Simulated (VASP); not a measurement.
These are PBE GGA, VASP's PBE PAW potentials (set 64) (plane waves; VASP) values and carry that method's errors.

VASP input:

### KPOINTS
```
kpoints
0
G
14 14 2
```

### INCAR
```
# general
SYSTEM  = Au, (111) planes slid
PREC    = Normal
ENCUT   = 400
LREAL   = Auto
LASPH   = T
SYMPREC = 1E-4

# electronic loop
EDIFF   = 1E-5
NELM    = 100
NELMIN  = 4
ALGO    = Normal
LMAXMIX = 6

# smearing
ISMEAR  = 1
SIGMA   = 0.1

# functional
GGA     = PE

# ions
IBRION  = 2
NSW     = 40
ISIF    = 2
EDIFFG  = -0.03

# output
LWAVE   = T
LCHARG  = F
```

File POSCAR:
```
Au, (111) planes slid
1.0
  2.8849960000   0.0000000000   0.0000000000
 -1.4424980000   2.4984800000   0.0000000000
  0.0000000000   0.0000000000  21.2003020000
Au
9
Cartesian
  0.0000000000   0.0000000000   0.0021200302
  1.4424994425   0.8328258338   2.3577067857
 -0.0000014425   1.6656541662   4.7132935412
  0.0000000000   0.0000000000   7.0688802968
  1.4424994425   0.8328258338   9.4244670523
 -0.0000014425   1.6656541662  11.7800750081
  0.0000000000   0.0000000000  14.1356617636
  1.4424994425   0.8328258338  16.4912485192
 -0.0000014425   1.6656541662  18.8468352747
```

POTCAR, in this order: Au (PBE.64 set). Program: vasp_std.

**Question.** What will the output report for the number of irreducible k-points (NKPTS), largest plane-wave count, number of space-group operations, FFT grid (NGX, NGY, NGZ)?

**Answer.** 
number of irreducible k-points (NKPTS): 48
largest plane-wave count: 2829
number of space-group operations: 12
FFT grid (NGX, NGY, NGZ): 14 × 14 × 108

The cell is a supercell, built from Au (fcc). Despite its title, it is the zero-slip start of a slip series: the (111) planes keep their perfect fcc stacking.
